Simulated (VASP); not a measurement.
# TiCl2 (Fm-3m) in VASP: a series of runs, part 2 of 2

VASP 6.6.1. Earlier steps stand in the parts before.

### 4 Single point, PBEsol, collinear spin

This run uses another cell than the first one, of 16.40 Å³/atom.

INCAR reads:

```
SYSTEM = TiCl2
ALGO = Normal
EDIFF = 1E-7
ENCUT = 520
GGA = PS
ISIF = 2
ISMEAR = 0
ISPIN = 2
LASPH = .True.
LCHARG = .True.
LELF = .True.
LMAXMIX = 4
LORBIT = 11
LREAL = .False.
LVHAR = .True.
LWAVE = .False.
MAGMOM = 1 0 0
NBANDS = 24
NELM = 150
PREC = Accurate
SIGMA = 0.02
```

KPOINTS reads:

```
k-points
0
Gamma
  8 8 8
  0 0 0
```

POSCAR reads:

```
TiCl2
1.0
    0.0000000000      2.9085571299      2.9085571299
    2.9085571299      0.0000000000      2.9085571299
    2.9085571299      2.9085571299      0.0000000000
Ti Cl
1 2
Direct
    0.0000000000      0.0000000000      0.0000000000
    0.2500000000      0.2500000000      0.2500000000
    0.7500000000      0.7500000000      0.7500000000
```

Potentials or basis: VASP PAW PBE potentials, release 64 (Ti_sv, Cl).

The run is started by

```console
$ cat potpaw_PBE.64/Ti_sv/POTCAR potpaw_PBE.64/Cl/POTCAR > POTCAR
$ mpirun -np 1 vasp_std > vasp.out
```

OUTCAR:

```text
SYSTEM = TiCl2
   EDIFF = 1E-7
   ENCUT = 520
   GGA = PS
   ISIF = 2
   ISMEAR = 0
   ISPIN = 2
   LASPH = .True.
   LORBIT = 11
   LREAL = .False.
   NELM = 150
   PREC = Accurate

 ion  position               nearest neighbor table
   1  0.000  0.000  0.000-   3 2.52   3 2.52   3 2.52   2 2.52   3 2.52   2 2.52   2 2.52   2 2.52

   2  0.250  0.250  0.250-   1 2.52   1 2.52   1 2.52   1 2.52
   3  0.750  0.750  0.750-   1 2.52   1 2.52   1 2.52   1 2.52

  LATTYP: Found a face centered cubic cell.
 ALAT       =     5.8171142598

  Lattice vectors:

 A1 = (   0.0000000000,   2.9085571299,   2.9085571299)
[... 1516 lines left out ...]
  energy-cutoff  :      520.00
  volume of cell :       49.21
      direct lattice vectors                 reciprocal lattice vectors
     0.000000000  2.908557130  2.908557130    -0.171906543  0.171906543  0.171906543
     2.908557130  0.000000000  2.908557130     0.171906543 -0.171906543  0.171906543
     2.908557130  2.908557130  0.000000000     0.171906543  0.171906543 -0.171906543

 POSITION                                       TOTAL-FORCE (eV/Angst)
 -----------------------------------------------------------------------------------
      0.00000      0.00000      0.00000         0.000000      0.000000     -0.000000
      1.45428      1.45428      1.45428        -0.000000      0.000000      0.000000
      4.36284      4.36284      4.36284         0.000000     -0.000000     -0.000000
 -----------------------------------------------------------------------------------
    total drift:                                0.000000     -0.000000      0.000000

  FREE ENERGIE OF THE ION-ELECTRON SYSTEM (eV)
  ---------------------------------------------------
  free  energy   TOTEN  =       -15.6005333206 eV

  energy  without entropy=      -15.6005333206  energy(sigma->0) =      -15.60053332

 total charge

# of ion       s       p       d       tot
------------------------------------------
    1        2.126   6.087   2.068  10.281
    2        1.594   3.566   0.000   5.160
    3        1.594   3.566   0.000   5.160
--------------------------------------------------
tot          5.315  13.218   2.068  20.601

 magnetization (x)

# of ion       s       p       d       tot
------------------------------------------
    1        0.025   0.020   1.517   1.562
    2       -0.003  -0.035   0.000  -0.037
    3       -0.003  -0.035   0.000  -0.037
--------------------------------------------------
tot          0.020  -0.049   1.517   1.487
```

OSZICAR:

```text
N       E                     dE             d eps       ncg     rms          rms(c)
DAV:   1     0.254601221249E+03    0.25460E+03   -0.12080E+04  2784   0.111E+03
DAV:   2     0.480352868235E+01   -0.24980E+03   -0.23432E+03  3024   0.328E+02
DAV:   3    -0.157045715449E+02   -0.20508E+02   -0.20153E+02  3768   0.931E+01
DAV:   4    -0.163361673894E+02   -0.63160E+00   -0.62967E+00  3544   0.156E+01
DAV:   5    -0.163510894974E+02   -0.14922E-01   -0.14919E-01  3656   0.231E+00    0.118E+01
DAV:   6    -0.154920849465E+02    0.85900E+00   -0.41689E+00  3024   0.202E+01    0.814E+00
DAV:   7    -0.155914755370E+02   -0.99391E-01   -0.63544E-01  3184   0.720E+00    0.417E+00
DAV:   8    -0.155973460846E+02   -0.58705E-02   -0.11568E-01  3376   0.254E+00    0.216E+00
DAV:   9    -0.155987042170E+02   -0.13581E-02   -0.14791E-02  3376   0.101E+00    0.611E-01
DAV:  10    -0.156002714647E+02   -0.15672E-02   -0.29795E-03  3704   0.405E-01    0.119E-01
DAV:  11    -0.156004157476E+02   -0.14428E-03   -0.29316E-04  3464   0.114E-01    0.621E-02
DAV:  12    -0.156005036231E+02   -0.87876E-04   -0.78464E-05  3296   0.559E-02    0.338E-02
DAV:  13    -0.156005267711E+02   -0.23148E-04   -0.13363E-05  3392   0.214E-02    0.153E-02
DAV:  14    -0.156005316141E+02   -0.48430E-05   -0.35895E-06  3304   0.101E-02    0.684E-03
DAV:  15    -0.156005332372E+02   -0.16231E-05   -0.16268E-06  3320   0.678E-03    0.255E-03
DAV:  16    -0.156005333206E+02   -0.83420E-07   -0.88248E-08  2976   0.203E-03
   1 F= -.15600533E+02 E0= -.15600533E+02  d E =-.237500E-17  mag=     1.9999
```

Run time: 34 s. Hardware: 1 thread of Intel Xeon 6975P-C (Granite Rapids), shared host; peak memory 0.22 GiB.

What came out:

* Free energy: -15.6005 eV
* Pressure: 14.4 GPa
* Band gap on the k mesh: 0.39 eV
* Net moment: 2.00 μB per cell
* Site moments: Ti +1.56; Cl -0.04 μB
* Valence electrons inside the program's atomic spheres: Ti 10.28; Cl 5.16

Caveat: the cell stands under pressure; the PAW data sets were made with another functional, which shifts forces and pressure a little.

### 5 Single point, PBEsol, collinear spin

This run uses another cell than the first one, of 17.55 Å³/atom.

INCAR reads:

```
PREC = Accurate ; ENCUT = 520
EDIFF = 1E-6 ; ISMEAR = 0
SIGMA = 0.02 ; LREAL = False
LASPH = True ; NELM = 150
ALGO = Normal ; ISIF = 2
LWAVE = False ; LCHARG = True
ISPIN = 2 ; MAGMOM = 1 0 0
LORBIT = 11 ; LMAXMIX = 4
GGA = PS ; LELF = True
LVHAR = True ; NBANDS = 24
```

KPOINTS reads:

```
Automatic mesh
0
Gamma
  8 8 8
```

POSCAR reads:

```
TiCl2
1.0
    0.0000000000      2.9746832225      2.9746832225
    2.9746832225      0.0000000000      2.9746832225
    2.9746832225      2.9746832225      0.0000000000
Ti Cl
1 2
Direct
    0.0000000000      0.0000000000      0.0000000000
    0.2500000000      0.2500000000      0.2500000000
    0.7500000000      0.7500000000      0.7500000000
```

Potentials or basis: VASP PAW PBE potentials, release 64 (Ti_sv, Cl).

The run is started by

```console
$ cat potpaw_PBE.64/Ti_sv/POTCAR potpaw_PBE.64/Cl/POTCAR > POTCAR
$ mpirun -np 1 vasp_std > vasp.out
```

OUTCAR:

```text
PREC = Accurate
   ENCUT = 520
   EDIFF = 1E-6
   ISMEAR = 0
   LREAL = False
   LASPH = True
   NELM = 150
   ISIF = 2
   ISPIN = 2
   LORBIT = 11
   GGA = PS

 ion  position               nearest neighbor table
   1  0.000  0.000  0.000-   3 2.58   2 2.58   3 2.58   2 2.58   3 2.58   3 2.58   2 2.58   2 2.58

   2  0.250  0.250  0.250-   1 2.58   1 2.58   1 2.58   1 2.58
   3  0.750  0.750  0.750-   1 2.58   1 2.58   1 2.58   1 2.58

  LATTYP: Found a face centered cubic cell.
 ALAT       =     5.9493664450

  Lattice vectors:

 A1 = (   0.0000000000,   2.9746832225,   2.9746832225)
 A2 = (   2.9746832225,   0.0000000000,   2.9746832225)
 A3 = (   2.9746832225,   2.9746832225,   0.0000000000)

Analysis of symmetry for initial positions (statically):
=====================================================================
 Subroutine PRICEL returns:
 Original cell was already a primitive cell.

 Routine SETGRP: Setting up the symmetry group for a
 face centered cubic supercell.
[... 846 lines left out ...]
      1     -48.3342      1.00000
      2     -24.7526      1.00000
      3     -24.7526      1.00000
      4     -24.7526      1.00000
      5     -10.9108      1.00000
      6      -8.1906      1.00000
[... 637 lines left out ...]
     23      18.2195      0.00000
     24      18.3646      0.00000

 [... further k-points ...]
[... 5 lines left out ...]
  --------------------------------------------------------------------------------------
  -------------------------------------------------------------------------------------
  Total        2.2604796      2.2604796      2.2604796      0.0000000      0.0000000      0.0000000
  in kB       68.7953367     68.7953367     68.7953367      0.0000000      0.0000000      0.0000000
  external PRESSURE =      68.7953367 kB  Pullay stress =       0.0000000 kB

 VOLUME and BASIS-vectors are now :
 -----------------------------------------------------------------------------
  energy-cutoff  :      520.00
  volume of cell :       52.64
      direct lattice vectors                 reciprocal lattice vectors
     0.000000000  2.974683222  2.974683222    -0.168085125  0.168085125  0.168085125
     2.974683222  0.000000000  2.974683222     0.168085125 -0.168085125  0.168085125
     2.974683222  2.974683222  0.000000000     0.168085125  0.168085125 -0.168085125

 POSITION                                       TOTAL-FORCE (eV/Angst)
 -----------------------------------------------------------------------------------
      0.00000      0.00000      0.00000        -0.000000     -0.000000     -0.000000
      1.48734      1.48734      1.48734         0.000000      0.000000      0.000000
      4.46202      4.46202      4.46202         0.000000     -0.000000     -0.000000
 -----------------------------------------------------------------------------------
    total drift:                                0.000000     -0.000000      0.000000

  FREE ENERGIE OF THE ION-ELECTRON SYSTEM (eV)
  ---------------------------------------------------
  free  energy   TOTEN  =       -15.8261424399 eV

  energy  without entropy=      -15.8261424399  energy(sigma->0) =      -15.82614244

 total charge

# of ion       s       p       d       tot
------------------------------------------
    1        2.115   6.065   2.024  10.204
    2        1.592   3.546   0.000   5.138
    3        1.592   3.546   0.000   5.138
--------------------------------------------------
tot          5.299  13.158   2.024  20.480

 magnetization (x)

# of ion       s       p       d       tot
------------------------------------------
    1        0.023   0.017   1.541   1.582
    2       -0.003  -0.037   0.000  -0.040
    3       -0.003  -0.037   0.000  -0.040
--------------------------------------------------
tot          0.018  -0.058   1.541   1.502
```

OSZICAR:

```text
N       E                     dE             d eps       ncg     rms          rms(c)
DAV:   1     0.252970891308E+03    0.25297E+03   -0.12057E+04  2784   0.110E+03
DAV:   2     0.501078153016E+01   -0.24796E+03   -0.23240E+03  3088   0.321E+02
DAV:   3    -0.158578140114E+02   -0.20869E+02   -0.20485E+02  3688   0.930E+01
DAV:   4    -0.165708362426E+02   -0.71302E+00   -0.71053E+00  3568   0.162E+01
DAV:   5    -0.165863204838E+02   -0.15484E-01   -0.15481E-01  3680   0.229E+00    0.106E+01
DAV:   6    -0.157029313774E+02    0.88339E+00   -0.43164E+00  2968   0.199E+01    0.779E+00
DAV:   7    -0.158131160436E+02   -0.11018E+00   -0.62621E-01  3184   0.701E+00    0.367E+00
DAV:   8    -0.158233440639E+02   -0.10228E-01   -0.10473E-01  3328   0.236E+00    0.202E+00
DAV:   9    -0.158240957178E+02   -0.75165E-03   -0.11980E-02  3464   0.877E-01    0.592E-01
DAV:  10    -0.158258331656E+02   -0.17374E-02   -0.29374E-03  3504   0.396E-01    0.120E-01
DAV:  11    -0.158260013170E+02   -0.16815E-03   -0.26715E-04  3504   0.109E-01    0.602E-02
DAV:  12    -0.158261061178E+02   -0.10480E-03   -0.84005E-05  3304   0.565E-02    0.326E-02
DAV:  13    -0.158261344460E+02   -0.28328E-04   -0.15411E-05  3384   0.215E-02    0.146E-02
DAV:  14    -0.158261408868E+02   -0.64408E-05   -0.52676E-06  3304   0.112E-02    0.630E-03
DAV:  15    -0.158261423366E+02   -0.14498E-05   -0.14613E-06  3184   0.617E-03    0.262E-03
DAV:  16    -0.158261424399E+02   -0.10332E-06   -0.87044E-08  2432   0.195E-03
   1 F= -.15826142E+02 E0= -.15826142E+02  d E =-.946678E-56  mag=     1.9999
```

It took 37 s on 1 thread of Intel Xeon 6975P-C (Granite Rapids), shared host; peak memory 0.23 GiB.

What came out:

```yaml
Free_energy: -15.8261 eV
Pressure: 6.9 GPa
Band_gap_on_the_k_mesh: 0.61 eV
Net_moment: 2.00 μB per cell
Site_moments: Ti +1.58; Cl -0.04 μB
Valence_electrons_inside_the_program's_atomic_spheres: Ti 10.20; Cl 5.14
```

Levels at points of the mesh, in eV from the valence-band top:
Spin up:
```
           k point  band 11  band 12  band 13  band 14  band 15  band 16  band 17  band 18
(0.00, 0.00, 0.00)    -3.76    -3.76    -0.78    -0.78     2.46     2.46     2.46     2.83
(0.50, 0.00, 0.00)    -5.54    -5.54    -0.31    -0.31     0.93     2.11     2.11     5.19
(0.50, 0.50, 0.00)    -3.96    -2.73    -0.86     0.00     0.96     1.53     1.53     4.10
```
Spin down:
```tsv
k point	band 8	band 9	band 10	band 11	band 12	band 13	band 14	band 15	band 16	band 17
(0.00, 0.00, 0.00)	-7.08	-7.08	-3.72	-3.72	-3.72	1.00	1.00	3.32	3.32	3.32
(0.50, 0.00, 0.00)	-6.16	-5.92	-5.71	-5.45	-5.45	1.39	1.39	1.86	3.24	3.25
(0.50, 0.50, 0.00)	-7.15	-7.15	-3.81	-3.81	-2.73	0.61	1.88	2.14	2.32	2.32
```

Caveat: the cell stands under pressure; the PAW data sets were made with another functional, which shifts forces and pressure a little. A k mesh can miss the band edges.

### 6 The runs side by side

| spin | cell | gap on the mesh (eV) | pressure (GPa) | moment (μB) |
| --- | --- | --- | --- | --- |
| off | a = 4.325 Å, angles 60.0°, 3 atoms | none | -2.9 | - |
| collinear | a = 4.015 Å, angles 60.0°, 3 atoms | 0.15 | 25.1 | 2.00 |
| collinear | a = 4.113 Å, angles 60.0°, 3 atoms | 0.39 | 14.4 | 2.00 |
| collinear | a = 4.207 Å, angles 60.0°, 3 atoms | 0.61 | 6.9 | 2.00 |

Alike in all rows: task single point; level PBEsol; potentials or basis VASP PAW PBE potentials, release 64 (Ti_sv, Cl); k mesh 8 × 8 × 8; cutoff (eV) 520; smearing gaussian 0.02 eV.

Caveats: the PAW data sets were made with another functional, which shifts forces and pressure a little; the cell stands under pressure (at least some runs); semilocal functionals often make such compounds metallic where correlation or magnetic order opens a gap, which also shifts bond lengths (at least some runs).

Absolute energies hang on the potentials; compare differences alone.
